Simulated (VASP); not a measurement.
Input:

```yaml
crystal:
  lattice:
    - [3.86547, 0.00000, 0.00000]
    - [-1.93274, 3.34760, 0.00000]
    - [0.00000, 0.00000, 6.45281]
  atoms:
    - { symbol: Mn, position: [0.00000, 0.00000, 0.00000] }
    - { symbol: Br, position: [0.33333, 0.66667, 0.23338] }
    - { symbol: Br, position: [0.66667, 0.33333, 0.76662] }
```

All values below come from r2SCAN meta-GGA, VASP's PBE PAW potentials (set 64) (plane waves; VASP). Settings: 400 eV cut-off, 7×7×4 Γ-centred mesh, tetrahedra with Blöchl corrections, potentials Mn_pv Br.

The cores are frozen, which limits the accuracy of field gradients. The run has a spin-polarised start. Other spin orders were not tried in this run.

**Question.** Give the principal components of the electric field gradient (V/Å²) and the asymmetry η at each nucleus.

**Answer.** 
| atom | Vxx | Vyy | Vzz | η |
|---|---|---|---|---|
| Mn1 | -1.9 | -1.9 | 3.9 | 0.00 |
| Br2 | 16.8 | 16.8 | -33.7 | 0.00 |
| Br3 | 16.8 | 16.8 | -33.7 | 0.00 |

The structure comes from a computed database's MnBr2 entry (P-3m1); how it stands against other phases isn't given here. It was relaxed first.
